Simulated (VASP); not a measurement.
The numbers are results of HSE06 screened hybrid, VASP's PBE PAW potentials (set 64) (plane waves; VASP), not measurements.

VASP input:

**INCAR**
```
# general
SYSTEM  =Sr8Ti8O23
PREC    =Normal
ENCUT   =400   # plane-wave cut-off (eV)
LREAL   =Auto
LASPH   =.TRUE.
ISYM    =0
NELECT  =248.0

# electronic loop
EDIFF   =1E-5
NELM    =50   # most electronic steps
NELMIN  =4
ALGO    =Normal
LMAXMIX =4   # l cut-off of mixed one-centre charges

# smearing
ISMEAR  =0   # Gaussian
SIGMA   =0.05   # width (eV)

# functional
GGA     =PE
LHFCALC =.TRUE.
AEXX    =0.25
HFSCREEN=0.2
PRECFOCK=Fast

# ions
ISIF    =0

# output
LWAVE   =.FALSE.
LCHARG  =.FALSE.
```

POSCAR:
```
Sr8Ti8O23
1
    7.8928197810     0.0000000000     0.0000000000
    0.0000000000     7.8928197810     0.0000000000
    0.0000000000     0.0000000000     7.8928197810
Sr Ti O
8 8 23
Direct
  0.9776294362   0.0038184154   0.9933155146
  0.9838388708   0.0022009900   0.4945202699
  0.9823656862   0.5179637825   0.0007331678
  0.9923369610   0.5092418669   0.4949573985
  0.4995705524   0.0015684213   0.9832491620
  0.5030159254   0.9971296983   0.4927704653
  0.4980966028   0.5236368778   0.9951249749
  0.4989283141   0.5181037452   0.4941376516
  0.2409957073   0.2611875852   0.2316032078
  0.2391671610   0.2617810106   0.7660922942
  0.2376367885   0.7717104866   0.2420272337
  0.2382030532   0.7699825360   0.7340857962
  0.7295695380   0.2631619352   0.2430021332
  0.7312594337   0.2630277864   0.7347492124
  0.7360143363   0.7660807730   0.2389770467
  0.7381106214   0.7625966644   0.7375338602
  0.2577211524   0.0056836148   0.2792941482
  0.0151681924   0.2442964269   0.2800859109
  0.2505910496   0.2527907314   0.9989398704
  0.2632835328   0.0049927497   0.7225407743
  0.0138195343   0.2339531032   0.7243053288
  0.2616951776   0.4874072722   0.2776536820
  0.0088322522   0.7370180155   0.2550264096
  0.2655094190   0.7474501238   0.0049827169
  0.2630568215   0.4854980449   0.7176972367
  0.0084764760   0.7419726251   0.7657495585
  0.2629253166   0.7424261259   0.5026694856
  0.7648893430   0.9966269702   0.2576140785
  0.4960340438   0.2414605251   0.2810479943
  0.7540010915   0.2362669027   0.0064638131
  0.7562628709   0.9946306856   0.7643336352
  0.4958932689   0.2364321522   0.7245552411
  0.7604102635   0.2390751296   0.5041591833
  0.7612565049   0.4927381095   0.2556798129
  0.5054883730   0.7403308330   0.2568722763
  0.7599223571   0.7423230625   0.0068448810
  0.7581610961   0.4926429074   0.7672105930
  0.5057633206   0.7413176248   0.7628856640
  0.7622705537   0.7399526891   0.5051263163
```

KPOINTS:
```
kpoints
0
G
1 1 1
```

POTCAR, in this order: Sr_sv Ti O (PBE.64 set). Program: vasp_gam. Read from the step before: WAVECAR.

The resulting files:

OSZICAR:
```
       N       E                     dE             d eps       ncg     rms          rms(c)
DAV:   1    -0.381767054438E+03   -0.38177E+03   -0.14391E+01   312   0.181E+01    0.132E+01
DAV:   2    -0.380379261432E+03    0.13878E+01   -0.40997E+00   344   0.770E+00    0.450E+00
DAV:   3    -0.380562621073E+03   -0.18336E+00   -0.60794E-01   380   0.267E+00    0.286E+00
DAV:   4    -0.380507821606E+03    0.54799E-01   -0.24923E-01   368   0.169E+00    0.157E+00
DAV:   5    -0.380517072062E+03   -0.92505E-02   -0.31821E-02   384   0.486E-01    0.101E+00
DAV:   6    -0.380513377032E+03    0.36950E-02   -0.13555E-02   392   0.464E-01    0.506E-01
DAV:   7    -0.380513516988E+03   -0.13996E-03   -0.25116E-03   364   0.133E-01    0.260E-01
DAV:   8    -0.380513278424E+03    0.23856E-03   -0.70669E-04   408   0.104E-01    0.143E-01
DAV:   9    -0.380513265756E+03    0.12668E-04   -0.15246E-04   324   0.394E-02    0.759E-02
DAV:  10    -0.380513249424E+03    0.16332E-04   -0.52773E-05   292   0.292E-02    0.417E-02
DAV:  11    -0.380513248241E+03    0.11830E-05   -0.21218E-05   196   0.164E-02
   1 F= -.38051325E+03 E0= -.38051325E+03  d E =-.143266E-12
```

### OUTCAR
```
------------------------ aborting loop because EDIFF is reached ----------------------------------------
  volume of cell :      491.70
      direct lattice vectors                 reciprocal lattice vectors
     7.892819781  0.000000000  0.000000000     0.126697432  0.000000000  0.000000000
     0.000000000  7.892819781  0.000000000     0.000000000  0.126697432  0.000000000
     0.000000000  0.000000000  7.892819781     0.000000000  0.000000000  0.126697432
 POSITION                                       TOTAL-FORCE (eV/Angst)
 -----------------------------------------------------------------------------------
      7.71625      0.03014      7.84006        -0.081576     -0.017433     -0.010102
      7.76526      0.01737      3.90316        -0.047317      0.034550     -0.011078
      7.75364      4.08819      0.00579        -0.047976      0.052030      0.007626
      7.83234      4.01935      3.90661        -0.018017      0.018008     -0.030894
      3.94302      0.01238      7.76061         0.042771     -0.041778     -0.021550
      3.97021      7.87017      3.88935         0.013930      0.004583      0.011446
      3.93139      4.13297      7.85434         0.015739      0.074748     -0.015815
      3.93795      4.08930      3.90014        -0.009105      0.045972     -0.014683
      1.90214      2.06151      1.82800        -0.186935      0.202145     -0.008078
      1.88770      2.06619      6.04663        -0.162699      0.152853      0.082163
      1.87562      6.09097      1.91028        -0.154139     -0.016792      0.051565
      1.88009      6.07733      5.79401        -0.097764      0.050116     -0.218971
      5.75836      2.07709      1.91797         0.006733      0.153103      0.054670
      5.77170      2.07603      5.79924        -0.057128      0.104750     -0.227947
      5.80923      6.04654      1.88620        -0.037209      0.049868     -0.082811
      5.82577      6.01904      5.82122        -0.064945      0.067833     -0.047759
      2.03415      0.04486      2.20442        -0.078137     -0.204658     -0.162994
      0.11972      1.92819      2.21067         0.423881      0.063608     -0.146306
      1.97787      1.99523      7.88445        -0.027432      0.021533     -0.023538
      2.07805      0.03941      5.70288        -0.085030     -0.222454      0.080989
      0.10908      1.84655      5.71681         0.427814      0.118940      0.117415
      2.06551      3.84702      2.19147        -0.093735     -0.407122     -0.129771
      0.06971      5.81715      2.01288         0.359629      0.160177     -0.094890
      2.09562      5.89949      0.03933        -0.081726      0.098873      0.236539
      2.07626      3.83195      5.66465        -0.108903     -0.445393      0.135842
      0.06690      5.85626      6.04392         0.294552      0.125323     -0.115252
      2.07522      5.85984      3.96748        -0.093838      0.122300      0.251760
      6.03713      7.86620      2.03330        -0.149138     -0.287256     -0.086811
      3.91511      1.90580      2.21826         0.189465      0.086383     -0.158256
      5.95119      1.86481      0.05102        -0.098168      0.077323      0.228446
      5.96905      7.85044      6.03275        -0.088357     -0.284709     -0.121561
      3.91400      1.86612      5.71878         0.205910      0.095236      0.080306
      6.00178      1.88698      3.97924        -0.138656      0.100897      0.260228
      6.00846      3.88909      2.01803        -0.145253     -0.344972     -0.100911
      3.98973      5.84330      2.02745         0.274742      0.133740     -0.083727
      5.99793      5.85902      0.05403        -0.126876      0.118821      0.259084
      5.98403      3.88834      6.05545        -0.109805     -0.295283     -0.117639
      3.99190      5.85109      6.02132         0.261293      0.117714     -0.115864
      6.01646      5.84031      3.98687        -0.126595      0.116424      0.289127
 -----------------------------------------------------------------------------------
    total drift:                               -0.264276      0.205376     -0.166741
  FREE ENERGIE OF THE ION-ELECTRON SYSTEM (eV)
  ---------------------------------------------------
  free  energy   TOTEN  =      -380.5132482412 eV

  energy  without entropy=     -380.5132482412  energy(sigma->0) =     -380.51324824

  exchange ACFDT corr.  =         0.00000000  see jH, gK, PRB 81, 115126
```
(Selected blocks of OUTCAR.)

The cell is charged, with a uniform compensating background. The supercell is sampled at Γ alone, which is coarse: total energies, pressure and levels can be off, energies of defects by several tenths of an eV.

The cell is a 2×2×2 supercell of cubic perovskite SrTiO3 with one oxygen atom removed, charge +2. The atoms are off their ideal sites: besides the shifts around the vacancy, all Ti atoms are displaced towards −x and +y against their oxygen neighbours. This is a polar distortion, which bulk SrTiO3 doesn't show in its cubic phase, and the energy and forces belong to this distorted structure. The cell's shape comes from a PBE relaxation. The atoms were held fixed in this run, and forces of up to 0.48 eV/Å remain, so this is not a relaxed HSE06 structure. The run is not spin-polarised, so no state with unpaired spins was tried.
